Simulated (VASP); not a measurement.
# LaP (F-43m) in VASP: further runs

LaP is run at these levels: r2SCAN; tasks: single point.

Program: VASP 6.6.1. These are calculated values, not measurements. Logs are shortened: lines on timing, memory, paths and dates and some standing lists are left out, and cuts for length are marked.

## 1. The cell of the first run

It takes space group F-43m (No. 216, cubic). The conventional cell has a = 6.627 Å, b = 6.627 Å, c = 6.627 Å, α = 90.00°, β = 90.00°, γ = 90.00°. Within 3.8 Å of La (site symmetry -43m) lie 4 P at 2.87 Å. P (site symmetry -43m) has 4 La at 2.87 Å within 3.8 Å.

## 2. Single point, r2SCAN

Input file POSCAR:

```
LaP
1.0
    0.0000000000      3.3136859617      3.3136859617
    3.3136859617      0.0000000000      3.3136859617
    3.3136859617      3.3136859617      0.0000000000
La P
1 1
Direct
    0.0000000000      0.0000000000      0.0000000000
    0.2500000000      0.2500000000      0.2500000000
```

Input file INCAR.step1:

```
SYSTEM = LaP
PREC     = Accurate       ! precision mode
ENCUT    = 550            ! plane-wave cutoff, eV
ISMEAR   = 0              ! smearing method
SIGMA    = 0.05           ! smearing width, eV
LREAL    = .FALSE.        ! projectors in reciprocal space
LASPH    = .TRUE.         ! aspherical terms in the spheres
NELM     = 200            ! most SCF steps
NBANDS   = 15             ! bands
GGA      = PE             ! functional
ALGO     = Normal         ! electronic algorithm
EDIFF    = 1E-5           ! SCF threshold, eV
LWAVE    = .TRUE.         ! write WAVECAR
LCHARG   = .FALSE.        ! write CHGCAR
GGA_COMPAT= .FALSE.      
LMAXMIX  = 6              ! l up to which the mixer works
```

Input file INCAR.step2:

```
SYSTEM = LaP
PREC     = Accurate       ! precision mode
ENCUT    = 550            ! plane-wave cutoff, eV
EDIFF    = 1E-6           ! SCF threshold, eV
ISMEAR   = 0              ! smearing method
SIGMA    = 0.05           ! smearing width, eV
LREAL    = .FALSE.        ! projectors in reciprocal space
LASPH    = .TRUE.         ! aspherical terms in the spheres
NELM     = 200            ! most SCF steps
ALGO     = Normal         ! electronic algorithm
ISIF     = 2              ! what is computed and relaxed
LWAVE    = .FALSE.        ! write WAVECAR
LCHARG   = .TRUE.         ! write CHGCAR
METAGGA  = R2SCAN         ! meta-GGA
LMIXTAU  = .TRUE.       
LELF     = .TRUE.         ! ELF
LVHAR    = .TRUE.       
NBANDS   = 15             ! bands
ISTART   = 1            
GGA_COMPAT= .FALSE.      
LMAXMIX  = 6              ! l up to which the mixer works
```

Input file KPOINTS:

```
regular mesh
0
G
  6 6 6
  0 0 0
```

Potentials or basis: VASP PAW PBE potentials, release 64 (La, P).

Command:

```console
cat potpaw_PBE.64/La/POTCAR potpaw_PBE.64/P/POTCAR > POTCAR
cp INCAR.step1 INCAR
mpirun -np 1 vasp_std > vasp.out
cp INCAR.step2 INCAR
mpirun -np 1 vasp_std > vasp.out
```

OUTCAR:

```text
SYSTEM = LaP
   PREC = Accurate
   ENCUT = 550
   EDIFF = 1E-6
   ISMEAR = 0
   LREAL = .FALSE.
   LASPH = .TRUE.
   NELM = 200
   ISIF = 2
   METAGGA = R2SCAN
   ISTART = 1

 ion  position               nearest neighbor table
   1  0.000  0.000  0.000-   2 2.87   2 2.87   2 2.87   2 2.87
   2  0.250  0.250  0.250-   1 2.87   1 2.87   1 2.87   1 2.87

  LATTYP: Found a face centered cubic cell.
 ALAT       =     6.6273719234

  Lattice vectors:

 A1 = (   0.0000000000,   3.3136859617,   3.3136859617)
 A2 = (   3.3136859617,   0.0000000000,   3.3136859617)
 A3 = (   3.3136859617,   3.3136859617,   0.0000000000)

Analysis of symmetry for initial positions (statically):
=====================================================================
 Subroutine PRICEL returns:
 Original cell was already a primitive cell.

 Routine SETGRP: Setting up the symmetry group for a
 face centered cubic supercell.

 Subroutine GETGRP returns: Found 24 space group operations
 (whereof 24 operations were pure point group operations)
 out of a pool of 48 trial point group operations.

The static configuration has the point symmetry T_d .

Analysis of symmetry for dynamics (positions and initial velocities):
=====================================================================
 Subroutine PRICEL returns:
 Original cell was already a primitive cell.

 Routine SETGRP: Setting up the symmetry group for a
 face centered cubic supercell.

 Subroutine GETGRP returns: Found 24 space group operations
 (whereof 24 operations were pure point group operations)
 out of a pool of 48 trial point group operations.

The dynamic configuration has the point symmetry T_d .

 Subroutine INISYM returns: Found 24 space group operations
 (whereof 24 operations are pure point group operations),
 and found     1 'primitive' translations

----------------------------------------------------------------------------------------

                                     Primitive cell

  volume of cell :      72.7720

  direct lattice vectors                    reciprocal lattice vectors
     0.000000000  3.313685962  3.313685962    -0.150889374  0.150889374  0.150889374
     3.313685962  0.000000000  3.313685962     0.150889374 -0.150889374  0.150889374
     3.313685962  3.313685962  0.000000000     0.150889374  0.150889374 -0.150889374

  length of vectors
     4.686259628  4.686259628  4.686259628     0.261348062  0.261348062  0.261348062

  position of ions in fractional coordinates (direct lattice)
     0.000000000  0.000000000  0.000000000
     0.250000000  0.250000000  0.250000000

  ion indices of the primitive-cell ions
   primitive index   ion index
                 1           1
                 2           2

----------------------------------------------------------------------------------------

 KPOINTS: regular mesh

Automatic generation of k-mesh.
 Grid dimensions read from file:
 generate k-points for:    6    6    6

 Generating k-lattice:

  Cartesian coordinates                     Fractional coordinates (reciprocal lattice)
    -0.025148229  0.025148229  0.025148229     0.166666667  0.000000000  0.000000000
     0.025148229 -0.025148229  0.025148229     0.000000000  0.166666667  0.000000000
     0.025148229  0.025148229 -0.025148229     0.000000000  0.000000000  0.166666667

  Length of vectors
     0.043558010  0.043558010  0.043558010

  Shift w.r.t. Gamma in fractional coordinates (k-lattice)
     0.000000000  0.000000000  0.000000000

 Subroutine IBZKPT returns following result:
 ===========================================

 Found     16 irreducible k-points:

 Following reciprocal coordinates:
            Coordinates               Weight
  0.000000  0.000000  0.000000      1.000000
  0.166667  0.000000  0.000000      8.000000
  0.333333  0.000000  0.000000      8.000000
  0.500000  0.000000  0.000000      4.000000
  0.166667  0.166667  0.000000      6.000000
  0.333333  0.166667  0.000000     24.000000
[... 8 lines left out ...]
 -0.333333  0.333333  0.166667     24.000000
 -0.333333  0.500000  0.166667     12.000000
   k-points           NKPTS =     16   k-points in BZ     NKDIM =     16   number of bands    NBANDS=     15
   number of dos      NEDOS =    301   number of ions     NIONS =      2
   total plane-waves  NPLWV =  46656
   dimension x,y,z NGX =    36 NGY =   36 NGZ =   36
   dimension x,y,z NGXF=    72 NGYF=   72 NGZF=   72
   ions per type =               1   1
   NGX,Y,Z   is equivalent  to a cutoff of  12.77, 12.77, 12.77 a.u.
   NGXF,Y,Z  is equivalent  to a cutoff of  25.54, 25.54, 25.54 a.u.
 SYSTEM =  LaP
   PREC   = accura    normal or accurate (medium, high low for compatibility)
   ISTART =      1    job   : 0-new  1-cont  2-samecut
   ICHARG =      0    charge: 1-file 2-atom 10-const
   ISPIN  =      1    spin polarized calculation?
   LNONCOLLINEAR =      F non collinear calculations
   LSORBIT =      F    spin-orbit coupling
   LASPH  =      T    aspherical Exc in radial PAW
   ENCUT  =  550.0 eV  40.42 Ry    6.36 a.u.   8.96  8.96  8.96*2*pi/ulx,y,z
   NELM   =    200;   NELMIN=  2; NELMDL=  0     # of ELM steps
   EDIFF  = 0.1E-05   stopping-criterion for ELM
   LREAL  =      F    real-space projection
   EDIFFG = 0.1E-04   stopping-criterion for IOM
   NSW    =      0    number of steps for IOM
   IBRION =     -1    ionic relax: 0-MD 1-quasi-New 2-CG
   NFREE  =      0    steps in history (QN), initial steepest desc. (CG)
   ISIF   =      2    stress and relaxation
   ISYM   =      2    0-nonsym 1-usesym 2-fastsym
   POTIM  = 0.5000    time-step for ionic-motion
   TEBEG  =    0.0;   TEEND  =   0.0 temperature during run
   PSTRESS=    0.0 pullay stress
   NELECT =      16.0000    total number of electrons
   NUPDOWN=      -1.0000    fix difference up-down
   EMIN   =  10.00;   EMAX   =-10.00  energy-range for DOS
   EFERMI =   0.00;   METHOD = LEGACY
   ISMEAR =     0;   SIGMA  =   0.05  broadening in eV -4-tet -1-fermi 0-gaus
   EFERMI_NEDOS =   21; number of points for ismear=-14 and -15
   IALGO  =     38    algorithm
   IMIX   =      4    mixing-type and parameters
     AMIX     =   0.40;   BMIX     =  1.00
     AMIX_MAG =   1.60;   BMIX_MAG =  1.00
  volume/ion in A,a.u.               =      36.39       245.54
  Fermi-wavevector in a.u.,A,eV,Ry     =   0.988083  1.867206 13.283480  0.976308
  Thomas-Fermi vector in A             =   2.119584
   LORBIT       =      0    0 simple, 1 ext, 2 COOP (PROOUT), +10 PAW based schemes
   METAGGA = R2SCAN    functional components
   LHFCALC =     F    Hartree Fock is set to
   AEXX    =    0.0000 exact exchange contribution
   IVDW    =     0    specifies the selected vdW correction
   LEPSILON=     F    determine dielectric tensor
   LRPA    =     F    only Hartree local field effects (RPA)
 non-spin polarized calculation
 Gauss-broadening in eV      SIGMA  =   0.05
  energy-cutoff  :      550.00
  volume of cell :       72.77
 maximum number of plane-waves:      2158
   NGX = 17   NGY = 17   NGZ = 17

 number of electron      16.0000001 magnetization

 Free energy of the ion-electron system (eV)
  ---------------------------------------------------
  ext. energy  EPLUGINS =         0.00000000
  ---------------------------------------------------
  free energy    TOTEN  =       -41.39135362 eV

  energy without entropy =      -41.39135362  energy(sigma->0) =      -41.39135362

 E-fermi :   3.8867     XC(G=0):  -8.6565

 val. band max:        3.6151463475   @ k =  -0.3333   0.5000   0.1667
 cond. band min:       5.3813783035   @ k =  -0.3333   0.5000   0.1667
 fundamental gap:      1.7662319560
 Fermi energy:         3.8866899472

 k-point     1 :       0.0000    0.0000    0.0000
  band No.  band energies     occupation
      1     -29.2544      2.00000
      2     -12.4758      2.00000
      3     -12.4758      2.00000
      4     -12.4758      2.00000
      5      -5.1260      2.00000
      6       2.3505      2.00000
      7       2.3505      2.00000
      8       2.3505      2.00000
      9       5.7860      0.00000
     10       6.9894      0.00000
     11       6.9894      0.00000
     12       6.9894      0.00000
     13       7.0432      0.00000
     14       7.0432      0.00000
     15       7.2098      0.00000

 k-point     2 :       0.1667    0.0000    0.0000
  band No.  band energies     occupation
      1     -29.2502      2.00000
      2     -12.5619      2.00000
      3     -12.4857      2.00000
      4     -12.4857      2.00000
      5      -4.9672      2.00000
      6       2.2256      2.00000
      7       2.4676      2.00000
      8       2.4676      2.00000
      9       6.2079      0.00000
     10       6.7157      0.00000
     11       6.7157      0.00000
     12       6.9643      0.00000
     13       7.1168      0.00000
     14       7.1168      0.00000
     15       7.2116      0.00000

 k-point     3 :       0.3333    0.0000    0.0000
  band No.  band energies     occupation
      1     -29.2420      2.00000
      2     -12.7250      2.00000
      3     -12.5053      2.00000
      4     -12.5053      2.00000
      5      -4.6780      2.00000
      6       2.3028      2.00000
      7       2.6781      2.00000
      8       2.6781      2.00000
      9       6.5203      0.00000
     10       6.6729      0.00000
     11       6.6729      0.00000
     12       6.9167      0.00000
     13       7.1310      0.00000
     14       7.1310      0.00000
     15       7.2152      0.00000
[... 199 lines left out ...]
 k-point    15 :      -0.3333    0.3333    0.1667
  band No.  band energies     occupation
      1     -29.2338      2.00000
      2     -12.7722      2.00000
      3     -12.6117      2.00000
      4     -12.5516      2.00000
      5      -4.3861      2.00000
      6       2.5359      2.00000
      7       2.6177      2.00000
      8       3.3766      2.00000
      9       5.5779      0.00000
     10       6.5971      0.00000
     11       6.8642      0.00000
     12       6.9767      0.00000
     13       7.0878      0.00000
     14       7.1643      0.00000
     15       7.2589      0.00000

 k-point    16 :      -0.3333    0.5000    0.1667
  band No.  band energies     occupation
      1     -29.2324      2.00000
      2     -12.7868      2.00000
      3     -12.6061      2.00000
      4     -12.5741      2.00000
      5      -4.3398      2.00000
      6       2.1170      2.00000
      7       3.0716      2.00000
      8       3.6151      2.00000
      9       5.3814      0.00000
     10       6.5698      0.00000
     11       6.8780      0.00000
     12       6.9827      0.00000
     13       7.0620      0.00000
     14       7.1855      0.00000
     15       7.2664      0.00000

------------------------ aborting loop because EDIFF is reached ----------------------------------------

  FORCE on cell =-STRESS in cart. coord.  units (eV):
  Direction    XX          YY          ZZ          XY          YZ          ZX
  --------------------------------------------------------------------------------------
  -------------------------------------------------------------------------------------
  Total        0.0018480      0.0018480      0.0018480      0.0000000      0.0000000      0.0000000
  in kB        0.0406858      0.0406858      0.0406858      0.0000000      0.0000000      0.0000000
  external PRESSURE =       0.0406858 kB  Pullay stress =       0.0000000 kB

 VOLUME and BASIS-vectors are now :
 -----------------------------------------------------------------------------
  energy-cutoff  :      550.00
  volume of cell :       72.77
      direct lattice vectors                 reciprocal lattice vectors
     0.000000000  3.313685962  3.313685962    -0.150889374  0.150889374  0.150889374
     3.313685962  0.000000000  3.313685962     0.150889374 -0.150889374  0.150889374
     3.313685962  3.313685962  0.000000000     0.150889374  0.150889374 -0.150889374

 POSITION                                       TOTAL-FORCE (eV/Angst)
 -----------------------------------------------------------------------------------
      0.00000      0.00000      0.00000         0.000000      0.000000      0.000000
      1.65684      1.65684      1.65684        -0.000000     -0.000000     -0.000000
 -----------------------------------------------------------------------------------
    total drift:                               -0.000000     -0.000000     -0.000000

  FREE ENERGIE OF THE ION-ELECTRON SYSTEM (eV)
  ---------------------------------------------------
  free  energy   TOTEN  =       -41.3913536159 eV

  energy  without entropy=      -41.3913536159  energy(sigma->0) =      -41.39135362
```

Run time: 3.6 min. Hardware: 1 thread of Intel Xeon 8259CL, shared host; peak memory 0.24 GiB.

What came out:

```
Free energy            : -41.3914 eV
Pressure               : 0.0 GPa
Band gap on the k mesh : 1.77 eV
```

Caveat: the PAW data sets were made with another functional, which shifts forces and pressure a little; spin-orbit coupling is left out, which moves the levels of the heavy elements.

## 3. Single point, r2SCAN (36.53 Å³/atom)

This run uses another cell than the first one, of 36.53 Å³/atom.

Input file POSCAR:

```
LaP
1.0
    0.0000000000      3.3180983317      3.3180983317
    3.3180983317      0.0000000000      3.3180983317
    3.3180983317      3.3180983317      0.0000000000
La P
1 1
Direct
    0.0000000000      0.0000000000      0.0000000000
    0.2500000000      0.2500000000      0.2500000000
```

Input file INCAR.step1:

```
PREC = Accurate
ENCUT = 550
ISMEAR = 0
SIGMA = 0.05
LREAL = False
LASPH = True
NELM = 200
NBANDS = 15
GGA = PE
ALGO = Normal
EDIFF = 1E-5
LWAVE = True
LCHARG = False
GGA_COMPAT = False
LMAXMIX = 6
```

Input file INCAR.step2:

```
PREC = Accurate
ENCUT = 550
EDIFF = 1E-6
ISMEAR = 0
SIGMA = 0.05
LREAL = False
LASPH = True
NELM = 200
ALGO = Normal
ISIF = 2
LWAVE = False
LCHARG = True
METAGGA = R2SCAN
LMIXTAU = True
LELF = True
LVHAR = True
NBANDS = 15
ISTART = 1
GGA_COMPAT = False
LMAXMIX = 6
```

Input file KPOINTS:

```
Automatic mesh
0
Gamma
  6 6 6
```

Potentials or basis: VASP PAW PBE potentials, release 64 (La, P).

Command:

```console
cat potpaw_PBE.64/La/POTCAR potpaw_PBE.64/P/POTCAR > POTCAR
cp INCAR.step1 INCAR
mpirun -np 1 vasp_std > vasp.out
cp INCAR.step2 INCAR
mpirun -np 1 vasp_std > vasp.out
```

Run time: 3.3 min. Hardware: 1 thread of Intel Xeon 8259CL, shared host; peak memory 0.24 GiB.

Results (log left out):

- Free energy: -41.3912 eV
- Pressure: -0.2 GPa
- Band gap on the k mesh: 1.77 eV

Levels at points of the mesh, in eV from the valence-band top:
```csv
k point,band 4,band 5,band 6,band 7,band 8,band 9,band 10,band 11,band 12,band 13
"(0.00, 0.00, 0.00)",-16.10,-8.73,-1.25,-1.25,-1.25,2.17,3.36,3.36,3.36,3.43
"(0.50, 0.00, 0.00)",-16.14,-8.16,-1.09,-0.84,-0.84,2.88,3.17,3.17,3.17,3.51
"(0.50, 0.50, 0.00)",-16.20,-7.96,-1.89,-0.01,-0.01,1.85,3.04,3.29,3.38,3.38
```

Caveat: the PAW data sets were made with another functional, which shifts forces and pressure a little; spin-orbit coupling is left out, which moves the levels of the heavy elements.

[end of part 1 of 2]
